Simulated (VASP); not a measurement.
# A VASP study of ZnP2Pd2 (vdW-DF-cx): structure first, properties next

Wanted: the relaxed cell of ZnP2Pd2 and its properties. The steps: rough relaxation of the start cell, relaxing cell and atoms (vdW-DF-cx), density, ELF and potential (vdW-DF-cx), bands along the symmetry lines (vdW-DF-cx), total and projected DOS (vdW-DF-cx), core-level energies (vdW-DF-cx), electric field gradients (vdW-DF-cx) and density of states (vdW-DF-cx), changed input. The cell is invented: it takes the structure of a Materials Project entry for EuP2Pd2 (space group 139 there), with some of its atoms replaced by other elements, volume scaled by an estimate. It may not be a known or stable phase.

Program: VASP 6.6.1. Level of theory: vdW-DF-cx; plane waves and PAW (Pd, Zn, P); invented cell. Results are calculated unless marked as measured.

## (1) Starting point

Before any relaxation, the start is as follows. Symmetry: I4/mmm, No. 139, tetragonal system. Conventional cell: a = 4.005 Å, b = 4.005 Å, c = 9.373 Å, α = 90.00°, β = 90.00°, γ = 90.00°. Nearest to Pd lie 4 P at 2.38 Å and 4 Pd at 2.83 Å and 4 Zn at 3.08 Å. Nearest to Zn lie 8 P at 3.02 Å and 8 Pd at 3.08 Å. Nearest to P lie 1 P at 2.11 Å and 4 Pd at 2.38 Å and 4 Zn at 3.02 Å. It derives from EuP2Pd2. it takes the structure of a Materials Project entry for EuP2Pd2 (space group 139 there), with some of its atoms replaced by other elements, volume scaled by an estimate. Farther neighbours are not listed.

## (2) Rough relaxation of the start cell

The start is only an estimate, so a cheap relaxation brings it near a minimum before any careful run. vdW-DF-cx takes its exchange from the same plasmon model as its correlation. LUSE_VDW switches on a nonlocal correlation term for dispersion.

INCAR

```
SYSTEM = ZnP2Pd2
PREC = Normal
ENCUT = 400
EDIFF = 1E-05
NELM = 60
ISMEAR = 0
SIGMA = 0.05
LREAL = .FALSE.
ALGO = Fast
GGA = CX
AGGAC = 0
LUSE_VDW = .TRUE.
LASPH = .TRUE.
NBANDS = 27
LORBIT = 11
LWAVE = .FALSE.
LCHARG = .FALSE.
KPAR = 2
IBRION = 2
NSW = 40
ISIF = 3
EDIFFG = -0.04
```

POSCAR

```
ZnP2Pd2
1.0
   -2.0025060000      2.0025060000      4.6864860000
    2.0025060000     -2.0025060000      4.6864860000
    2.0025060000      2.0025060000     -4.6864860000
Pd Zn P
2 1 2
Direct
    0.2500000000      0.7500000000      0.5000000000
    0.7500000000      0.2500000000      0.5000000000
    0.0000000000      0.0000000000      0.0000000000
    0.3875309400      0.3875309400      0.0000000000
    0.6124690600      0.6124690600      0.0000000000
```

KPOINTS

```
Automatic mesh
0
Gamma
6 6 6
0 0 0
```

PAW data sets: Pd, Zn and P (PBE family, release 64).

The run is started by

```sh
mpirun -np 2 vasp_std
```

Output:

```text
[banner, memory and clock lines left out]
running    2 mpi-ranks, on    1 nodes
 distrk:  each k-point on    1 cores,    2 groups
 distr:  one band on    1 cores,    1 groups

 POSCAR found type information on POSCAR PdZnP
 POSCAR found :  3 types and       5 ions
|                                                                             |
|               ----> ADVICE to this user running VASP <----                  |
|                                                                             |
|     You have switched on vdW-DFT.                                           |
|     This routine was written and supplied by Jiri Klimes. We recommend      |
|     that you carefully read and cite the following publications:            |
|       J. Klimes, D.R. Bowler, A. Michelides                                 |
|          J. Phys.: Cond Matt. 22 022201 (2010)                              |
|       J. Klimes, D.R. Bowler, A. Michelides                                 |
|          Phys. Rev. B. 83, 195131 (2011)                                    |
|     and references therein.                                                 |
|                                                                             |

|                                                                             |
|               ----> ADVICE to this user running VASP <----                  |
|                                                                             |
|     You enforced a specific xc type in the INCAR file but a different       |
|     [... a line on the potential file left out ...]
|     I HOPE YOU KNOW WHAT YOU ARE DOING!                                     |
|                                                                             |

 LDA part: xc-table for (Slater+PW92), standard interpolation
 POSCAR, INCAR and KPOINTS ok, starting setup
 FFT: planning ... GRIDC
 FFT: planning ... GRID_SOFT
 FFT: planning ... GRID
 WAVECAR not read
 entering main loop
       N       E                     dE             d eps       ncg     rms          rms(c)
DAV:   1     0.268388495543E+03    0.26839E+03   -0.17398E+04  1620   0.144E+03
DAV:   2     0.507229400082E+01   -0.26332E+03   -0.25398E+03  1684   0.331E+02
DAV:   3    -0.130101573058E+02   -0.18082E+02   -0.17645E+02  1928   0.913E+01
DAV:   4    -0.134403919536E+02   -0.43023E+00   -0.42749E+00  1927   0.134E+01
DAV:   5    -0.134491371910E+02   -0.87452E-02   -0.87365E-02  1934   0.198E+00    0.185E+01
RMM:   6    -0.124996173791E+02    0.94952E+00   -0.39364E+00  1620   0.132E+01    0.107E+01
RMM:   7    -0.123677727308E+02    0.13184E+00   -0.59020E-01  1620   0.541E+00    0.476E+00
RMM:   8    -0.123311153877E+02    0.36657E-01   -0.19321E-01  1620   0.279E+00    0.997E-01
RMM:   9    -0.123296406274E+02    0.14748E-02   -0.31973E-02  1641   0.109E+00    0.204E-01
RMM:  10    -0.123297768700E+02   -0.13624E-03   -0.74727E-03  1666   0.509E-01    0.219E-01
RMM:  11    -0.123301305775E+02   -0.35371E-03   -0.32971E-03  1621   0.470E-01    0.159E-01
RMM:  12    -0.123298845657E+02    0.24601E-03   -0.12139E-03  1630   0.294E-01    0.234E-02
RMM:  13    -0.123299131134E+02   -0.28548E-04   -0.33821E-04  1708   0.933E-02    0.250E-02
RMM:  14    -0.123299240370E+02   -0.10924E-04   -0.56092E-05  1273   0.448E-02    0.472E-02
RMM:  15    -0.123299164596E+02    0.75774E-05   -0.15916E-05   986   0.304E-02
   1 F= -.12329916E+02 E0= -.12327157E+02  d E =-.123299E+02
 curvature:   0.00 expect dE= 0.000E+00 dE for cont linesearch  0.000E+00
 trial: gam= 0.00000 g(F)=  0.123E-01 g(S)=  0.282E+00 ort = 0.000E+00 (trialstep = 0.100E+01)
 search vector abs. value=  0.295E+00
 bond charge predicted
       N       E                     dE             d eps       ncg     rms          rms(c)
DAV:   1    -0.154274635966E+02   -0.30975E+01   -0.53662E+01  1697   0.896E+01    0.124E+01
RMM:   2    -0.128241143276E+02    0.26033E+01   -0.11360E+01  1620   0.276E+01    0.643E+00
RMM:   3    -0.124548846964E+02    0.36923E+00   -0.99433E-01  1620   0.721E+00    0.357E+00
RMM:   4    -0.123607277845E+02    0.94157E-01   -0.26193E-01  1620   0.293E+00    0.181E+00
RMM:   5    -0.123448479422E+02    0.15880E-01   -0.57641E-02  1620   0.132E+00    0.474E-01
RMM:   6    -0.123440400643E+02    0.80788E-03   -0.12170E-02  1674   0.808E-01    0.189E-01
RMM:   7    -0.123440918565E+02   -0.51792E-04   -0.23408E-03  1666   0.320E-01    0.832E-02
RMM:   8    -0.123441401626E+02   -0.48306E-04   -0.71825E-04  1728   0.193E-01    0.309E-02
RMM:   9    -0.123441476572E+02   -0.74945E-05   -0.27371E-04  1612   0.123E-01    0.170E-02
RMM:  10    -0.123441533338E+02   -0.56767E-05   -0.87849E-05  1437   0.576E-02
   2 F= -.12344153E+02 E0= -.12342668E+02  d E =-.142369E-01
[...]
3 F= -.12400930E+02 E0= -.12398701E+02  d E =-.710140E-01
[...]
4 F= -.12434253E+02 E0= -.12433405E+02  d E =-.333222E-01
[...]
5 F= -.12499258E+02 E0= -.12498478E+02  d E =-.983278E-01
[...]
6 F= -.12468461E+02 E0= -.12466918E+02  d E =-.675309E-01
[...]
7 F= -.12505474E+02 E0= -.12503772E+02  d E =-.104544E+00
[...]
8 F= -.12499780E+02 E0= -.12498750E+02  d E =0.569481E-02
 trial-energy change:    0.005695  1 .order    0.005965   -0.048498    0.060428
 step:   0.5565(harm=  0.5519)  dis= 0.01910  next Energy=   -12.516385 (dE=-0.109E-01)
 bond charge predicted
       N       E                     dE             d eps       ncg     rms          rms(c)
DAV:   1    -0.125820381220E+02   -0.82258E-01   -0.16440E+00  1672   0.123E+01    0.188E+00
RMM:   2    -0.125258815674E+02    0.56157E-01   -0.33143E-01  1620   0.443E+00    0.908E-01
RMM:   3    -0.125181494861E+02    0.77321E-02   -0.35412E-02  1620   0.123E+00    0.461E-01
RMM:   4    -0.125164446582E+02    0.17048E-02   -0.70984E-03  1629   0.474E-01    0.178E-01
RMM:   5    -0.125163182744E+02    0.12638E-03   -0.10979E-03  1634   0.213E-01    0.676E-02
RMM:   6    -0.125163027449E+02    0.15530E-04   -0.27815E-04  1671   0.101E-01    0.229E-02
RMM:   7    -0.125163043225E+02   -0.15776E-05   -0.63547E-05  1441   0.638E-02
   9 F= -.12516304E+02 E0= -.12515243E+02  d E =-.108300E-01
 curvature:  -0.44 expect dE=-0.355E-03 dE for cont linesearch -0.806E-06
 trial: gam= 0.08874 g(F)=  0.330E-04 g(S)=  0.780E-03 ort =-0.338E-03 (trialstep = 0.110E+01)
 search vector abs. value=  0.124E-02
 reached required accuracy - stopping structural energy minimisation
```

It took 5 min on 2 MPI ranks of Intel Xeon 6975P-C (Granite Rapids), shared host; peak memory 0.69 GiB; 9.3 min of CPU time.

Lines that name or quote the potential files are left out of all logs, and their timing lines are given in words.

Parts of OUTCAR (step 2):

```text
ion  position               nearest neighbor table
   1  0.250  0.750  0.500-   5 2.38   4 2.38   4 2.38   5 2.38   2 2.83   2 2.83   2 2.83   2 2.83
                             3 3.08   3 3.08   3 3.08   3 3.08
   2  0.750  0.250  0.500-   5 2.38   4 2.38   4 2.38   5 2.38   1 2.83   1 2.83   1 2.83   1 2.83
                             3 3.08   3 3.08   3 3.08   3 3.08
   3  0.000  0.000  0.000-   2 3.08   1 3.08   2 3.08   1 3.08   1 3.08   2 3.08   1 3.08   2 3.08

  LATTYP: Found a body centered tetragonal cell.
 ALAT       =     4.0050120000
 C/A-ratio  =     2.3403105908

 Subroutine GETGRP returns: Found 16 space group operations
 (whereof 16 operations were pure point group operations)

The static configuration has the point symmetry D_4h.

 Found     30 irreducible k-points:

   k-points           NKPTS =     30   k-points in BZ     NKDIM =     30   number of bands    NBANDS=     27

   dimension x,y,z NGX =    28 NGY =   28 NGZ =   28
   dimension x,y,z NGXF=    56 NGYF=   56 NGZF=   56

   ENCUT  =  400.0 eV  29.40 Ry    5.42 a.u.   8.93  8.93  8.93*2*pi/ulx,y,z

   NELECT =      42.0000    total number of electrons

 k-points in reciprocal lattice and weights: Automatic mesh
   0.00000000  0.00000000  0.00000000       0.005
   0.16666667  0.00000000  0.00000000       0.037
   0.33333333 -0.00000000  0.00000000       0.037
   0.50000000  0.00000000 -0.00000000       0.019
   0.16666667  0.16666667  0.00000000       0.037
   0.33333333  0.16666667  0.00000000       0.074
   0.50000000  0.16666667 -0.00000000       0.074
  -0.33333333  0.16666667 -0.00000000       0.074
  -0.16666667  0.16666667  0.00000000       0.019
[...]
-0.33333333 -0.33333333  0.33333333       0.009
   0.50000000  0.50000000  0.50000000       0.005

 average (electrostatic) potential at core
       1 -73.4444       2 -73.4444       3 -31.3673       4 -81.7371       5 -81.7371

 E-fermi :   8.0222

 k-point     1 :       0.0000    0.0000    0.0000
  band No.  band energies     occupation
    ...
     17       5.1075      2.00000
     18       6.0551      2.00000
     19       6.7675      2.00000
     20       6.7675      2.00000
     21       7.5596      2.00000
     22       8.1059      0.01787
     23       8.1059      0.01787
     24      10.7648      0.00000
     25      11.2822      0.00000
     26      12.1393      0.00000
    ...

 k-point     2 :       0.1667    0.0000    0.0000
  band No.  band energies     occupation
    ...
     18       5.4644      2.00000
     19       5.8261      2.00000
     20       7.2706      2.00000
     21       7.8675      1.99999
     22       7.9509      1.95613
     23       8.3342      0.00000
     24      10.7966      0.00000
     25      11.2663      0.00000
     26      12.3732      0.00000
     27      12.6916      0.00000

 k-point     3 :       0.3333   -0.0000    0.0000
  band No.  band energies     occupation
    ...
     17       4.7442      2.00000
     18       4.8202      2.00000
     19       6.0278      2.00000
     20       7.5357      2.00000
     21       8.0367      0.68061
     22       8.6756      0.00000
     23       8.8505      0.00000
     24       9.9865      0.00000
     25      11.7882      0.00000
     26      12.1122      0.00000
    ...

Total vdW correction in eV:      7.3327689

  Total        0.1971970      0.1971970      0.0557094      0.0000000     -0.0000000      0.0000000
  in kB        4.0134689      4.0134689      1.1338312      0.0000000     -0.0000000      0.0000000
  external PRESSURE =       3.0535896 kB  Pullay stress =       0.0000000 kB

  energy-cutoff  :      400.00
  volume of cell :       78.72
      direct lattice vectors                 reciprocal lattice vectors
    -2.128536110  2.128536110  4.343791416     0.000000000  0.234903227  0.115106816
     2.128536110 -2.128536110  4.343791416     0.234903227  0.000000000  0.115106816
     2.128536110  2.128536110 -4.343791416     0.234903227  0.234903227  0.000000000

 POSITION                                       TOTAL-FORCE (eV/Angst)
 -----------------------------------------------------------------------------------
      2.12854     -0.00000      2.17190        -0.000000     -0.000000      0.000000
     -0.00000      2.12854      2.17190        -0.000000     -0.000000      0.000000
      0.00000      0.00000     -0.00000        -0.000000     -0.000000     -0.000000
      0.00000      0.00000      3.28236         0.000000      0.000000     -0.018490
      0.00000      0.00000      5.40523        -0.000000     -0.000000      0.018490
 -----------------------------------------------------------------------------------
    total drift:                                0.000000     -0.000000      0.000000

  FREE ENERGIE OF THE ION-ELECTRON SYSTEM (eV)
  ---------------------------------------------------
  free  energy   TOTEN  =       -12.5163043225 eV

  energy  without entropy=      -12.5141811575  energy(sigma->0) =      -12.51524274

Total vdW correction in eV:      7.3325744

 reached required accuracy - stopping structural energy minimisation

 total charge
# of ion       s       p       d       tot
------------------------------------------
    1        0.483   0.593   8.599   9.675
    2        0.483   0.593   8.599   9.675
    3        0.589   0.235   9.759  10.582
    4        1.035   1.398   0.000   2.432
    5        1.035   1.398   0.000   2.432
--------------------------------------------------
tot          3.623   4.216  26.957  34.796

[... 3 further parts left out ...]
```

CONTCAR:

```
ZnP2Pd2
   1.00000000000000
    -2.1285361099197186    2.1285361099197186    4.3437914161384104
     2.1285361099197186   -2.1285361099197186    4.3437914161384104
     2.1285361099197186    2.1285361099197186   -4.3437914161384104
  Pd              Zn              P
     2     1     2
Direct
     0.2500000000000000    0.7500000000000000    0.5000000000000000
     0.7500000000000000    0.2500000000000000    0.5000000000000000
     0.0000000000000000    0.0000000000000000    0.0000000000000000
     0.3778216429989958    0.3778216429989958    0.0000000000000000
     0.6221783570010042    0.6221783570010042    0.0000000000000000
```

The k-mesh is coarse for a metal. This relaxation is a rough one on cheap settings, only to bring the start near its minimum. The PAW data sets were made with PBE, which is usual practice but a small mismatch for other functionals. The run keeps the 16 symmetry operations of its start, so it cannot find a distortion of lower symmetry.

Step by step:

```tsv
step	energy less that of the first step (eV)	largest force (eV/Å)	pressure (GPa)	volume (Å³)
1	0.0000	0.3573	6.07	75.17
2	-0.0142	0.9202	-5.23	81.52
3	-0.0710	0.3576	-0.42	78.38
4	-0.1043	0.3307	-0.52	78.61
5	-0.1693	0.2461	-1.01	79.15
6	-0.1385	0.3916	-1.63	79.68
7	-0.1756	0.4858	-1.26	79.42
8	-0.1699	0.5691	1.99	77.87
9	-0.1864	0.0185	0.31	78.72
```

```tsv
conventional cell, symmetrised	before	after	change
a (Å)	4.005	4.257	+6.3 %
b (Å)	4.005	4.257	+6.3 %
c (Å)	9.373	8.688	-7.3 %
volume (Å³/atom)	15.03	15.74	+4.7 %
```

The atoms that moved most (Å, as changes of fractional coordinates times the final cell):

```tsv
atom	dx	dy	dz	length
P5	0.000	0.000	0.084	0.084
P4	0.000	0.000	-0.084	0.084
```

The relaxed structure:

```cif
data_structure
_symmetry_space_group_name_H-M 'P 1'
_symmetry_Int_Tables_number 1
_cell_length_a 5.2849
_cell_length_b 5.2849
_cell_length_c 5.2849
_cell_angle_alpha 132.498
_cell_angle_beta 132.498
_cell_angle_gamma 69.443
_cell_volume 78.72
loop_
_atom_site_label
_atom_site_type_symbol
_atom_site_fract_x
_atom_site_fract_y
_atom_site_fract_z
_atom_site_occupancy
Pd1 Pd 0.25000 0.75000 0.50000 1
Pd2 Pd 0.75000 0.25000 0.50000 1
Zn3 Zn 0.00000 0.00000 0.00000 1
P4 P 0.37782 0.37782 0.00000 1
P5 P 0.62218 0.62218 0.00000 1
```

Numbers from this step:

| Quantity | Value |
| --- | --- |
| electrons | 42 |
| bands | 27 |
| irreducible k-points | 30 |
| symmetry operations | 16 |
| free energy (TOTEN) | -12.52 eV |
| energy at zero smearing | -12.52 eV |
| Fermi energy | 8.022 eV |
| pressure | 0.3054 GPa |
| metallic | yes |
| SCF cycles over all ionic steps | 86 |

It ends with a largest force of 0.018 eV/Å and a pressure of 0.31 GPa.

(Continued in part 2 of 4.)

[Lines on the potential files, build, host, timing and source positions are cut from VASP's logs without a mark.]

[Logs are printed without paths, hosts, clocks, repeated set-up lines and the standing remarks that a program may print on its own settings, such as how far it seeks lower states.]

[Hosts, paths, dates, database ids (printed as entryN), source tags and the programs' standing remarks are cut or masked in the printed files.]

[A measured line is paired with the nearest computed mode of its activity, which favours agreement.]

[In band tables of VASP the shares of atoms and orbitals are scaled to a sum of 1 inside the atoms' spheres.]
